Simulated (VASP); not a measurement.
# TaTe (Pm-3m) in VASP: reference runs

Reference runs on TaTe: the cell as given and a disturbed copy.

All numbers are computed with VASP 6.6.1; they aren't measurements. Logs are shortened: lines on timing, memory, paths and dates and some standing lists are left out, and cuts for length are marked.

**1. Starting point**

The structure is cubic, space group Pm-3m (No. 221). Conventional cell: a = 3.420 Å, b = 3.420 Å, c = 3.420 Å, α = 90.00°, β = 90.00°, γ = 90.00°. Ta (site symmetry m-3m) has 8 Te at 2.96 Å as nearest neighbours. Te (site symmetry m-3m) is surrounded by 8 Ta at 2.96 Å.

The cell was built by a generator and needn't be a form met in nature.

**2. Single point, PBE**

The input, INCAR:

```
PREC = Accurate ; ENCUT = 520
EDIFF = 1E-7 ; ISMEAR = -1
SIGMA = 0.05 ; LREAL = False
LASPH = True ; NELM = 100
ALGO = Normal ; ISIF = 2
LWAVE = False ; LCHARG = False
GGA = PE ; NBANDS = 16
```

The input, KPOINTS:

```
Automatic mesh
0
Gamma
  8 8 8
```

The input, POSCAR:

```
TaTe
1.0
    3.4200900000      0.0000000000      0.0000000000
    0.0000000000      3.4200900000      0.0000000000
    0.0000000000      0.0000000000      3.4200900000
Ta Te
1 1
Direct
    0.5000000000      0.5000000000      0.5000000000
    0.0000000000      0.0000000000      0.0000000000
```

Potentials or basis: VASP PAW PBE potentials, release 64 (Ta_pv, Te).

On the command line:

```console
$ cat potpaw_PBE.64/Ta_pv/POTCAR potpaw_PBE.64/Te/POTCAR > POTCAR
$ mpirun -np 1 vasp_std > vasp.out
```

OUTCAR:

```text
PREC = Accurate
   ENCUT = 520
   EDIFF = 1E-7
   ISMEAR = -1
   LREAL = False
   LASPH = True
   NELM = 100
   ISIF = 2
   GGA = PE

 ion  position               nearest neighbor table
   1  0.500  0.500  0.500-   2 2.96   2 2.96   2 2.96   2 2.96   2 2.96   2 2.96   2 2.96   2 2.96

   2  0.000  0.000  0.000-   1 2.96   1 2.96   1 2.96   1 2.96   1 2.96   1 2.96   1 2.96   1 2.96

  LATTYP: Found a simple cubic cell.
 ALAT       =     3.4200900000

  Lattice vectors:

 A1 = (   3.4200900000,   0.0000000000,   0.0000000000)
 A2 = (   0.0000000000,   3.4200900000,   0.0000000000)
 A3 = (   0.0000000000,   0.0000000000,   3.4200900000)

Analysis of symmetry for initial positions (statically):
=====================================================================
 Subroutine PRICEL returns:
 Original cell was already a primitive cell.

 Routine SETGRP: Setting up the symmetry group for a
 simple cubic supercell.

 Subroutine GETGRP returns: Found 48 space group operations
 (whereof 48 operations were pure point group operations)
 out of a pool of 48 trial point group operations.

The static configuration has the point symmetry O_h .

Analysis of symmetry for dynamics (positions and initial velocities):
=====================================================================
 Subroutine PRICEL returns:
 Original cell was already a primitive cell.

 Routine SETGRP: Setting up the symmetry group for a
 simple cubic supercell.

 Subroutine GETGRP returns: Found 48 space group operations
 (whereof 48 operations were pure point group operations)
 out of a pool of 48 trial point group operations.

The dynamic configuration has the point symmetry O_h .

 Subroutine INISYM returns: Found 48 space group operations
 (whereof 48 operations are pure point group operations),
 and found     1 'primitive' translations

----------------------------------------------------------------------------------------

                                     Primitive cell

  volume of cell :      40.0048

  direct lattice vectors                    reciprocal lattice vectors
     3.420090000  0.000000000  0.000000000     0.292389966  0.000000000  0.000000000
     0.000000000  3.420090000  0.000000000     0.000000000  0.292389966  0.000000000
     0.000000000  0.000000000  3.420090000     0.000000000  0.000000000  0.292389966

  length of vectors
     3.420090000  3.420090000  3.420090000     0.292389966  0.292389966  0.292389966

  position of ions in fractional coordinates (direct lattice)
     0.500000000  0.500000000  0.500000000
     0.000000000  0.000000000  0.000000000

  ion indices of the primitive-cell ions
   primitive index   ion index
                 1           1
                 2           2

----------------------------------------------------------------------------------------

 KPOINTS: Automatic mesh

Automatic generation of k-mesh.
 Grid dimensions read from file:
 generate k-points for:    8    8    8

 Generating k-lattice:

  Cartesian coordinates                     Fractional coordinates (reciprocal lattice)
     0.036548746  0.000000000  0.000000000     0.125000000  0.000000000  0.000000000
     0.000000000  0.036548746  0.000000000     0.000000000  0.125000000  0.000000000
     0.000000000  0.000000000  0.036548746     0.000000000  0.000000000  0.125000000

  Length of vectors
     0.036548746  0.036548746  0.036548746

  Shift w.r.t. Gamma in fractional coordinates (k-lattice)
     0.000000000  0.000000000  0.000000000

 Subroutine IBZKPT returns following result:
 ===========================================

 Found     35 irreducible k-points:

 Following reciprocal coordinates:
            Coordinates               Weight
  0.000000  0.000000  0.000000      1.000000
  0.125000  0.000000  0.000000      6.000000
  0.250000  0.000000  0.000000      6.000000
  0.375000  0.000000  0.000000      6.000000
  0.500000  0.000000  0.000000      3.000000
  0.125000  0.125000  0.000000     12.000000
[... 16 lines left out ...]
  0.375000  0.375000  0.125000     24.000000
  0.500000  0.375000  0.125000     24.000000
 [... further k-points ...]
   k-points           NKPTS =     35   k-points in BZ     NKDIM =     35   number of bands    NBANDS=     16
   number of dos      NEDOS =    301   number of ions     NIONS =      2
   total plane-waves  NPLWV =  21952
   dimension x,y,z NGX =    28 NGY =   28 NGZ =   28
   dimension x,y,z NGXF=    56 NGYF=   56 NGZF=   56
   ions per type =               1   1
   NGX,Y,Z   is equivalent  to a cutoff of  13.61, 13.61, 13.61 a.u.
   NGXF,Y,Z  is equivalent  to a cutoff of  27.22, 27.22, 27.22 a.u.
 SYSTEM =  unknown system
   PREC   = accura    normal or accurate (medium, high low for compatibility)
   ISTART =      0    job   : 0-new  1-cont  2-samecut
   ICHARG =      2    charge: 1-file 2-atom 10-const
   ISPIN  =      1    spin polarized calculation?
   LNONCOLLINEAR =      F non collinear calculations
   LSORBIT =      F    spin-orbit coupling
   LASPH  =      T    aspherical Exc in radial PAW
   ENCUT  =  520.0 eV  38.22 Ry    6.18 a.u.   6.36  6.36  6.36*2*pi/ulx,y,z
   NELM   =    100;   NELMIN=  2; NELMDL= -5     # of ELM steps
   EDIFF  = 0.1E-06   stopping-criterion for ELM
   LREAL  =      F    real-space projection
   EDIFFG = 0.1E-05   stopping-criterion for IOM
   NSW    =      0    number of steps for IOM
   IBRION =     -1    ionic relax: 0-MD 1-quasi-New 2-CG
   NFREE  =      0    steps in history (QN), initial steepest desc. (CG)
   ISIF   =      2    stress and relaxation
   ISYM   =      2    0-nonsym 1-usesym 2-fastsym
   POTIM  = 0.5000    time-step for ionic-motion
   TEBEG  =    0.0;   TEEND  =   0.0 temperature during run
   PSTRESS=    0.0 pullay stress
   NELECT =      17.0000    total number of electrons
   NUPDOWN=      -1.0000    fix difference up-down
   EMIN   =  10.00;   EMAX   =-10.00  energy-range for DOS
   EFERMI =   0.00;   METHOD = LEGACY
   ISMEAR =    -1;   SIGMA  =   0.05  broadening in eV -4-tet -1-fermi 0-gaus
   EFERMI_NEDOS =   21; number of points for ismear=-14 and -15
   IALGO  =     38    algorithm
   IMIX   =      4    mixing-type and parameters
     AMIX     =   0.40;   BMIX     =  1.00
     AMIX_MAG =   1.60;   BMIX_MAG =  1.00
  volume/ion in A,a.u.               =      20.00       134.98
  Fermi-wavevector in a.u.,A,eV,Ry     =   1.230798  2.325872 20.610987  1.514865
  Thomas-Fermi vector in A             =   2.365633
   LORBIT       =      0    0 simple, 1 ext, 2 COOP (PROOUT), +10 PAW based schemes
   GGA     = PE    functional components
   LHFCALC =     F    Hartree Fock is set to
   AEXX    =    0.0000 exact exchange contribution
   IVDW    =     0    specifies the selected vdW correction
   LEPSILON=     F    determine dielectric tensor
   LRPA    =     F    only Hartree local field effects (RPA)
 non-spin polarized calculation
  energy-cutoff  :      520.00
  volume of cell :       40.00
 maximum number of plane-waves:      1108
 NGX is ok and might be reduce to    28
   NGX = 13   NGY = 13   NGZ = 13

 number of electron      17.0000005 magnetization

 Free energy of the ion-electron system (eV)
  ---------------------------------------------------
  ext. energy  EPLUGINS =         0.00000000
  ---------------------------------------------------
  free energy    TOTEN  =       -14.53901255 eV

  energy without entropy =      -14.51086598  energy(sigma->0) =      -14.52493926

 E-fermi :   9.7229     XC(G=0): -11.9003

 val. band max:        9.6985031713   @ k =   0.5000   0.3750   0.2500
 cond. band min:       9.7260041137   @ k =   0.3750   0.3750   0.2500
 fundamental gap:      0.0275009424
 Fermi energy:         9.7229033683

 k-point     1 :       0.0000    0.0000    0.0000
  band No.  band energies     occupation
      1     -25.2362      2.00000
      2     -25.2362      2.00000
      3     -25.2362      2.00000
      4      -5.1525      2.00000
      5       6.9033      2.00000
      6       6.9033      2.00000
[... 8 lines left out ...]
     15      18.2215      0.00000
     16      22.0736      0.00000

 k-point     2 :       0.1250    0.0000    0.0000
  band No.  band energies     occupation
      1     -25.2591      2.00000
      2     -25.2339      2.00000
      3     -25.2339      2.00000
      4      -4.9516      2.00000
      5       5.7561      2.00000
      6       7.0035      2.00000
[... 8 lines left out ...]
     15      18.7314      0.00000
     16      22.0003      0.00000

 k-point     3 :       0.2500    0.0000    0.0000
  band No.  band energies     occupation
      1     -25.3140      2.00000
      2     -25.2283      2.00000
      3     -25.2283      2.00000
      4      -4.3881      2.00000
      5       3.6928      2.00000
      6       7.2693      2.00000
[... 8 lines left out ...]
     15      20.1003      0.00000
     16      20.1004      0.00000

 k-point     4 :       0.3750    0.0000    0.0000
  band No.  band energies     occupation
      1     -25.3683      2.00000
      2     -25.2227      2.00000
      3     -25.2227      2.00000
      4      -3.6284      2.00000
      5       1.9016      2.00000
      6       6.9247      2.00000
[... 8 lines left out ...]
     15      18.0262      0.00000
     16      18.0262      0.00000
[... 324 lines left out ...]
 k-point    22 :       0.5000    0.2500    0.1250
  band No.  band energies     occupation
      1     -25.3756      2.00000
      2     -25.2919      2.00000
      3     -25.2356      2.00000
      4      -2.7833      2.00000
      5       2.2694      2.00000
      6       4.9731      2.00000
[... 8 lines left out ...]
     15      17.5337      0.00000
     16      18.7908      0.00000

 k-point    23 :       0.3750    0.3750    0.1250
  band No.  band energies     occupation
      1     -25.3474      2.00000
      2     -25.3450      2.00000
      3     -25.2331      2.00000
      4      -2.6901      2.00000
      5       3.3537      2.00000
      6       3.9631      2.00000
[... 8 lines left out ...]
     15      18.4737      0.00000
     16      19.3157      0.00000

 k-point    24 :       0.5000    0.3750    0.1250
  band No.  band energies     occupation
      1     -25.3674      2.00000
      2     -25.3430      2.00000
      3     -25.2311      2.00000
      4      -2.5050      2.00000
      5       3.1593      2.00000
      6       4.0617      2.00000
[... 8 lines left out ...]
     15      18.0438      0.00000
     16      20.2563      0.00000

 [... further k-points ...]
[... 5 lines left out ...]
  --------------------------------------------------------------------------------------
  -------------------------------------------------------------------------------------
  Total        0.0361322      0.0361322      0.0361322      0.0000000      0.0000000      0.0000000
  in kB        1.4470791      1.4470791      1.4470791      0.0000000      0.0000000      0.0000000
  external PRESSURE =       1.4470791 kB  Pullay stress =       0.0000000 kB

 VOLUME and BASIS-vectors are now :
 -----------------------------------------------------------------------------
  energy-cutoff  :      520.00
  volume of cell :       40.00
      direct lattice vectors                 reciprocal lattice vectors
     3.420090000  0.000000000  0.000000000     0.292389966  0.000000000  0.000000000
     0.000000000  3.420090000  0.000000000     0.000000000  0.292389966  0.000000000
     0.000000000  0.000000000  3.420090000     0.000000000  0.000000000  0.292389966

 POSITION                                       TOTAL-FORCE (eV/Angst)
 -----------------------------------------------------------------------------------
      1.71005      1.71005      1.71005         0.000000      0.000000      0.000000
      0.00000      0.00000      0.00000         0.000000      0.000000      0.000000
 -----------------------------------------------------------------------------------
    total drift:                                0.000000      0.000000      0.000000

  FREE ENERGIE OF THE ION-ELECTRON SYSTEM (eV)
  ---------------------------------------------------
  free  energy   TOTEN  =       -14.5390125481 eV

  energy  without entropy=      -14.5108659806  energy(sigma->0) =      -14.52493926
```

It took 15 s on 1 thread of AMD EPYC 9R45 (Zen 5), shared host; peak memory 0.14 GiB.

Results:

```yaml
Free_energy: -14.5390 eV
Pressure: 0.1 GPa
Band_gap_on_the_k_mesh: none (metal or under the smearing width)
```

The run has no spin-orbit coupling, so splittings on Ta, Te are missing.

**3. Single point, PBE (atoms moved at random, drawn with an rms of 0.05 Å)**

The input, INCAR:

```
SYSTEM = TaTe
ALGO = Normal ; EDIFF = 1E-7
ENCUT = 520 ; GGA = PE
ISIF = 2 ; ISMEAR = -1
LASPH = .True. ; LCHARG = .True.
LELF = .True. ; LREAL = .False.
LVHAR = .True. ; LWAVE = .False.
NBANDS = 16 ; NELM = 80
PREC = Accurate ; SIGMA = 0.05
```

The input, KPOINTS:

```
k-points
0
Gamma
  8 8 8
  0 0 0
```

The input, POSCAR:

```
TaTe
1.0
    3.4200900000      0.0000000000      0.0000000000
    0.0000000000      3.4200900000      0.0000000000
    0.0000000000      0.0000000000      3.4200900000
Ta Te
1 1
Direct
    0.4990370000      0.5021210000      0.5072040000
    0.0175470000     -0.0016700000     -0.0019000000
```

Potentials or basis: VASP PAW PBE potentials, release 64 (Ta_pv, Te).

On the command line:

```console
$ cat potpaw_PBE.64/Ta_pv/POTCAR potpaw_PBE.64/Te/POTCAR > POTCAR
$ mpirun -np 1 vasp_std > vasp.out
```

Run time: 98 s. Hardware: 1 thread of AMD EPYC 9R45 (Zen 5), shared host; peak memory 0.26 GiB.

Results (log left out):

| Quantity | Value |
| --- | --- |
| Free energy | -14.5284 eV |
| Pressure | 0.4 GPa |
| Largest force | 0.301 eV/Å |
| Band gap on the k mesh | none (metal or under the smearing width) |

Forces in eV/Å, atoms in the order of the input:
```
Ta   0.265 -0.054 -0.130
Te  -0.265  0.054  0.130
```

Stress tensor (GPa, compression positive):
```
 0.35 -0.13 -0.32
-0.13  0.45  0.07
-0.32  0.07  0.43
```

Levels at points of the mesh, in eV from the Fermi level:
| k point | band 5 | band 6 | band 7 | band 8 | band 9 | band 10 | band 11 | band 12 | band 13 | band 14 |
| --- | --- | --- | --- | --- | --- | --- | --- | --- | --- | --- |
| (0.00, 0.00, 0.00) | -2.87 | -2.83 | -1.47 | -1.45 | -1.39 | 1.39 | 1.41 | 1.41 | 2.06 | 8.47 |
| (0.50, 0.00, 0.00) | -8.61 | -2.96 | -2.96 | -2.00 | 1.58 | 2.72 | 4.36 | 4.97 | 5.24 | 5.33 |
| (0.00, 0.50, 0.00) | -8.61 | -2.97 | -2.95 | -2.00 | 1.58 | 2.71 | 4.22 | 4.85 | 5.34 | 5.53 |
| (0.00, 0.00, 0.50) | -8.61 | -2.97 | -2.95 | -2.00 | 1.58 | 2.71 | 4.24 | 4.90 | 5.27 | 5.53 |
| (0.50, 0.50, 0.00) | -5.91 | -5.90 | -3.40 | -0.37 | -0.26 | 0.58 | 1.47 | 3.11 | 3.51 | 8.07 |
| (0.00, 0.50, 0.50) | -5.91 | -5.90 | -3.40 | -0.29 | -0.26 | 0.46 | 1.54 | 3.11 | 3.51 | 8.08 |
| (0.50, 0.00, 0.50) | -5.91 | -5.90 | -3.39 | -0.39 | -0.26 | 0.61 | 1.46 | 3.11 | 3.51 | 8.07 |
| (0.50, 0.50, 0.50) | -6.70 | -6.69 | -6.68 | 1.48 | 1.49 | 1.50 | 3.25 | 3.25 | 4.52 | 5.56 |

The run has no spin-orbit coupling, so splittings on Ta, Te are missing.
